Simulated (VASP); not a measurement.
# HfRu (Pm-3m) in VASP: notebook

HfRu is run at these levels: r2SCAN; tasks: single point.

All numbers are computed with VASP 6.6.1; they aren't measurements. Logs are shortened: lines on timing, memory, paths and dates and some standing lists are left out, and cuts for length are marked.

**1. The cell of the first run**

The structure is cubic, space group Pm-3m (No. 221). Conventional cell: a = 3.025 Å, b = 3.025 Å, c = 3.025 Å, α = 90.00°, β = 90.00°, γ = 90.00°. Hf (site symmetry m-3m) has 8 Ru at 2.62 Å and 6 Hf at 3.03 Å within 3.5 Å. Within 3.5 Å of Ru (site symmetry m-3m) lie 8 Hf at 2.62 Å and 6 Ru at 3.03 Å.

**2. Single point, r2SCAN**

POSCAR reads:

```
HfRu
1.0
    3.0253048218      0.0000000000      0.0000000000
    0.0000000000      3.0253048218      0.0000000000
    0.0000000000      0.0000000000      3.0253048218
Hf Ru
1 1
Direct
    0.0000000000      0.0000000000      0.0000000000
    0.5000000000      0.5000000000      0.5000000000
```

INCAR.step1 reads:

```
SYSTEM = HfRu
ALGO = Normal ; EDIFF = 1E-4
ENCUT = 520 ; GGA = PE
ISMEAR = 1 ; LASPH = .TRUE.
LCHARG = .FALSE. ; LREAL = .FALSE.
LWAVE = .TRUE. ; NBANDS = 19
NELM = 60 ; PREC = Accurate
SIGMA = 0.05
```

INCAR.step2 reads:

```
SYSTEM = HfRu
ALGO = Normal ; EDIFF = 1E-7
ENCUT = 520 ; ISIF = 2
ISMEAR = 1 ; ISTART = 1
LASPH = .TRUE. ; LCHARG = .TRUE.
LELF = .TRUE. ; LMIXTAU = .TRUE.
LREAL = .FALSE. ; LVHAR = .TRUE.
LWAVE = .FALSE. ; METAGGA = R2SCAN
NBANDS = 19 ; NELM = 60
PREC = Accurate ; SIGMA = 0.05
```

KPOINTS reads:

```
k-points
0
G
  7 7 7
  0 0 0
```

Potentials or basis: VASP PAW PBE potentials, release 64 (Hf_pv, Ru_pv).

Launch:

```bash
$ cat potpaw_PBE.64/Hf_pv/POTCAR potpaw_PBE.64/Ru_pv/POTCAR > POTCAR
$ cp INCAR.step1 INCAR
$ mpirun -np 1 vasp_std > vasp.out
$ cp INCAR.step2 INCAR
$ mpirun -np 1 vasp_std > vasp.out
```

OUTCAR:

```text
SYSTEM = HfRu
   EDIFF = 1E-7
   ENCUT = 520
   ISIF = 2
   ISMEAR = 1
   ISTART = 1
   LASPH = .TRUE.
   LREAL = .FALSE.
   METAGGA = R2SCAN
   NELM = 60
   PREC = Accurate

 ion  position               nearest neighbor table
   1  0.000  0.000  0.000-   2 2.62   2 2.62   2 2.62   2 2.62   2 2.62   2 2.62   2 2.62   2 2.62

   2  0.500  0.500  0.500-   1 2.62   1 2.62   1 2.62   1 2.62   1 2.62   1 2.62   1 2.62   1 2.62

  LATTYP: Found a simple cubic cell.
 ALAT       =     3.0253048218

  Lattice vectors:

 A1 = (   3.0253048218,   0.0000000000,   0.0000000000)
 A2 = (   0.0000000000,   3.0253048218,   0.0000000000)
 A3 = (   0.0000000000,   0.0000000000,   3.0253048218)

Analysis of symmetry for initial positions (statically):
=====================================================================
 Subroutine PRICEL returns:
 Original cell was already a primitive cell.

 Routine SETGRP: Setting up the symmetry group for a
 simple cubic supercell.

 Subroutine GETGRP returns: Found 48 space group operations
 (whereof 48 operations were pure point group operations)
 out of a pool of 48 trial point group operations.

The static configuration has the point symmetry O_h .

Analysis of symmetry for dynamics (positions and initial velocities):
=====================================================================
 Subroutine PRICEL returns:
 Original cell was already a primitive cell.

 Routine SETGRP: Setting up the symmetry group for a
 simple cubic supercell.

 Subroutine GETGRP returns: Found 48 space group operations
 (whereof 48 operations were pure point group operations)
 out of a pool of 48 trial point group operations.

The dynamic configuration has the point symmetry O_h .

 Subroutine INISYM returns: Found 48 space group operations
 (whereof 48 operations are pure point group operations),
 and found     1 'primitive' translations

----------------------------------------------------------------------------------------

                                     Primitive cell

  volume of cell :      27.6890

  direct lattice vectors                    reciprocal lattice vectors
     3.025304822  0.000000000  0.000000000     0.330545204  0.000000000  0.000000000
     0.000000000  3.025304822  0.000000000     0.000000000  0.330545204  0.000000000
     0.000000000  0.000000000  3.025304822     0.000000000  0.000000000  0.330545204

  length of vectors
     3.025304822  3.025304822  3.025304822     0.330545204  0.330545204  0.330545204

  position of ions in fractional coordinates (direct lattice)
     0.000000000  0.000000000  0.000000000
     0.500000000  0.500000000  0.500000000

  ion indices of the primitive-cell ions
   primitive index   ion index
                 1           1
                 2           2

----------------------------------------------------------------------------------------

 KPOINTS: k-points

Automatic generation of k-mesh.
 Grid dimensions read from file:
 generate k-points for:    7    7    7

 Generating k-lattice:

  Cartesian coordinates                     Fractional coordinates (reciprocal lattice)
     0.047220743  0.000000000  0.000000000     0.142857143  0.000000000  0.000000000
     0.000000000  0.047220743  0.000000000     0.000000000  0.142857143  0.000000000
     0.000000000  0.000000000  0.047220743     0.000000000  0.000000000  0.142857143

  Length of vectors
     0.047220743  0.047220743  0.047220743

  Shift w.r.t. Gamma in fractional coordinates (k-lattice)
     0.000000000  0.000000000  0.000000000

 Subroutine IBZKPT returns following result:
 ===========================================

 Found     20 irreducible k-points:

 Following reciprocal coordinates:
            Coordinates               Weight
  0.000000  0.000000  0.000000      1.000000
  0.142857  0.000000  0.000000      6.000000
  0.285714  0.000000  0.000000      6.000000
  0.428571  0.000000  0.000000      6.000000
  0.142857  0.142857  0.000000     12.000000
  0.285714  0.142857  0.000000     24.000000
[... 12 lines left out ...]
  0.428571  0.428571  0.285714     24.000000
  0.428571  0.428571  0.428571      8.000000
   k-points           NKPTS =     20   k-points in BZ     NKDIM =     20   number of bands    NBANDS=     19
   number of dos      NEDOS =    301   number of ions     NIONS =      2
   total plane-waves  NPLWV =  13824
   dimension x,y,z NGX =    24 NGY =   24 NGZ =   24
   dimension x,y,z NGXF=    48 NGYF=   48 NGZF=   48
   ions per type =               1   1
   NGX,Y,Z   is equivalent  to a cutoff of  13.19, 13.19, 13.19 a.u.
   NGXF,Y,Z  is equivalent  to a cutoff of  26.38, 26.38, 26.38 a.u.
 SYSTEM =  HfRu
   PREC   = accura    normal or accurate (medium, high low for compatibility)
   ISTART =      1    job   : 0-new  1-cont  2-samecut
   ICHARG =      0    charge: 1-file 2-atom 10-const
   ISPIN  =      1    spin polarized calculation?
   LNONCOLLINEAR =      F non collinear calculations
   LSORBIT =      F    spin-orbit coupling
   LASPH  =      T    aspherical Exc in radial PAW
   ENCUT  =  520.0 eV  38.22 Ry    6.18 a.u.   5.63  5.63  5.63*2*pi/ulx,y,z
   NELM   =     60;   NELMIN=  2; NELMDL=  0     # of ELM steps
   EDIFF  = 0.1E-06   stopping-criterion for ELM
   LREAL  =      F    real-space projection
   EDIFFG = 0.1E-05   stopping-criterion for IOM
   NSW    =      0    number of steps for IOM
   IBRION =     -1    ionic relax: 0-MD 1-quasi-New 2-CG
   NFREE  =      0    steps in history (QN), initial steepest desc. (CG)
   ISIF   =      2    stress and relaxation
   ISYM   =      2    0-nonsym 1-usesym 2-fastsym
   POTIM  = 0.5000    time-step for ionic-motion
   TEBEG  =    0.0;   TEEND  =   0.0 temperature during run
   PSTRESS=    0.0 pullay stress
   NELECT =      24.0000    total number of electrons
   NUPDOWN=      -1.0000    fix difference up-down
   EMIN   =  10.00;   EMAX   =-10.00  energy-range for DOS
   EFERMI =   0.00;   METHOD = LEGACY
   ISMEAR =     1;   SIGMA  =   0.05  broadening in eV -4-tet -1-fermi 0-gaus
   EFERMI_NEDOS =   21; number of points for ismear=-14 and -15
   IALGO  =     38    algorithm
   IMIX   =      4    mixing-type and parameters
     AMIX     =   0.40;   BMIX     =  1.00
     AMIX_MAG =   1.60;   BMIX_MAG =  1.00
  volume/ion in A,a.u.               =      13.84        93.43
  Fermi-wavevector in a.u.,A,eV,Ry     =   1.560904  2.949680 33.149511  2.436420
  Thomas-Fermi vector in A             =   2.664047
   LORBIT       =      0    0 simple, 1 ext, 2 COOP (PROOUT), +10 PAW based schemes
   METAGGA = R2SCAN    functional components
   LHFCALC =     F    Hartree Fock is set to
   AEXX    =    0.0000 exact exchange contribution
   IVDW    =     0    specifies the selected vdW correction
   LEPSILON=     F    determine dielectric tensor
   LRPA    =     F    only Hartree local field effects (RPA)
 non-spin polarized calculation
 Methfessel and Paxton  Order N= 1 SIGMA  =   0.05
  energy-cutoff  :      520.00
  volume of cell :       27.69
 maximum number of plane-waves:       756
 NGX is ok and might be reduce to    24
   NGX = 11   NGY = 11   NGZ = 11

 number of electron      24.0000000 magnetization

 Free energy of the ion-electron system (eV)
  ---------------------------------------------------
  ext. energy  EPLUGINS =         0.00000000
  ---------------------------------------------------
  free energy    TOTEN  =       -71.43664597 eV

  energy without entropy =      -71.43602064  energy(sigma->0) =      -71.43643753

 E-fermi :  10.9613     XC(G=0): -15.0319

 val. band max:       10.8547783265   @ k =   0.4286   0.1429   0.0000
 cond. band min:      10.9772445771   @ k =   0.4286   0.4286   0.1429
 fundamental gap:      0.1224662506
 Fermi energy:        10.9613092899

 k-point     1 :       0.0000    0.0000    0.0000
  band No.  band energies     occupation
      1     -33.2767      2.00000
      2     -33.2767      2.00000
      3     -33.2767      2.00000
      4     -20.1407      2.00000
      5     -20.1407      2.00000
      6     -20.1407      2.00000
[... 11 lines left out ...]
     18      20.3924      0.00000
     19      21.6375      0.00000

 k-point     2 :       0.1429    0.0000    0.0000
  band No.  band energies     occupation
      1     -33.3119      2.00000
      2     -33.2702      2.00000
      3     -33.2702      2.00000
      4     -20.3069      2.00000
      5     -20.1419      2.00000
      6     -20.1419      2.00000
[... 11 lines left out ...]
     18      20.3394      0.00000
     19      20.4246      0.00000

 k-point     3 :       0.2857    0.0000    0.0000
  band No.  band energies     occupation
      1     -33.3902      2.00000
      2     -33.2555      2.00000
      3     -33.2555      2.00000
      4     -20.6649      2.00000
      5     -20.1445      2.00000
      6     -20.1445      2.00000
[... 11 lines left out ...]
     18      18.6407      0.00000
     19      20.3944      0.00000

 k-point     4 :       0.4286    0.0000    0.0000
  band No.  band energies     occupation
      1     -33.4522      2.00000
      2     -33.2438      2.00000
      3     -33.2438      2.00000
      4     -20.9380      2.00000
      5     -20.1468      2.00000
      6     -20.1468      2.00000
[... 11 lines left out ...]
     18      18.8884      0.00000
     19      20.3936      0.00000

 k-point     5 :       0.1429    0.1429    0.0000
  band No.  band energies     occupation
      1     -33.3168      2.00000
      2     -33.2985      2.00000
      3     -33.2641      2.00000
      4     -20.3356      2.00000
      5     -20.2613      2.00000
      6     -20.1396      2.00000
[... 11 lines left out ...]
     18      20.3920      0.00000
     19      21.4432      0.00000
[... 246 lines left out ...]
      2     -33.3776      2.00000
      3     -33.3770      2.00000
      4     -20.5432      2.00000
      5     -20.5432      2.00000
      6     -20.5386      2.00000
[... 11 lines left out ...]
     18      20.3909      0.00000
     19      23.4846      0.00000

 k-point    18 :       0.4286    0.2857    0.2857
  band No.  band energies     occupation
      1     -33.4529      2.00000
      2     -33.3766      2.00000
      3     -33.3612      2.00000
      4     -20.7669      2.00000
      5     -20.5580      2.00000
      6     -20.4918      2.00000
[... 11 lines left out ...]
     18      20.3906      0.00000
     19      22.3941      0.00000

 k-point    19 :       0.4286    0.4286    0.2857
  band No.  band energies     occupation
      1     -33.4452      2.00000
      2     -33.4450      2.00000
      3     -33.3544      2.00000
      4     -20.7527      2.00000
      5     -20.7515      2.00000
      6     -20.5250      2.00000
[... 11 lines left out ...]
     18      20.5284      0.00000
     19      22.4987      0.00000

 k-point    20 :       0.4286    0.4286    0.4286
  band No.  band energies     occupation
      1     -33.4304      2.00000
      2     -33.4259      2.00000
      3     -33.4259      2.00000
      4     -20.7760      2.00000
      5     -20.7760      2.00000
      6     -20.7566      2.00000
[... 11 lines left out ...]
     18      21.0919      0.00000
     19      21.9585      0.00000

------------------------ aborting loop because EDIFF is reached ----------------------------------------

  FORCE on cell =-STRESS in cart. coord.  units (eV):
  Direction    XX          YY          ZZ          XY          YZ          ZX
  --------------------------------------------------------------------------------------
  -------------------------------------------------------------------------------------
  Total       10.2264989     10.2264989     10.2264989      0.0000000      0.0000000     -0.0000000
  in kB      591.7389274    591.7389274    591.7389274      0.0000000      0.0000000     -0.0000000
  external PRESSURE =     591.7389274 kB  Pullay stress =       0.0000000 kB

 VOLUME and BASIS-vectors are now :
 -----------------------------------------------------------------------------
  energy-cutoff  :      520.00
  volume of cell :       27.69
      direct lattice vectors                 reciprocal lattice vectors
     3.025304822  0.000000000  0.000000000     0.330545204  0.000000000  0.000000000
     0.000000000  3.025304822  0.000000000     0.000000000  0.330545204  0.000000000
     0.000000000  0.000000000  3.025304822     0.000000000  0.000000000  0.330545204

 POSITION                                       TOTAL-FORCE (eV/Angst)
 -----------------------------------------------------------------------------------
      0.00000      0.00000      0.00000         0.000000      0.000000      0.000000
      1.51265      1.51265      1.51265         0.000000      0.000000      0.000000
 -----------------------------------------------------------------------------------
    total drift:                                0.000000     -0.000000     -0.000000

  FREE ENERGIE OF THE ION-ELECTRON SYSTEM (eV)
  ---------------------------------------------------
  free  energy   TOTEN  =       -71.4366459719 eV

  energy  without entropy=      -71.4360206412  energy(sigma->0) =      -71.43643753
```

Wall time 21 s (1 thread of Intel Xeon Platinum 8559C (Emerald Rapids), shared host); peak memory 0.15 GiB.

What came out:

| Item | Value |
| --- | --- |
| Free energy | -71.4366 eV |
| Pressure | 59.2 GPa |
| Band gap on the k mesh | zero (bands 12 and 13 overlap by 1.82 eV) |

Caveat: the PAW data sets were made with another functional, which shifts forces and pressure a little; spin-orbit coupling is left out, which moves the levels of the heavy elements.

(Part 1 of 2 ends here.)
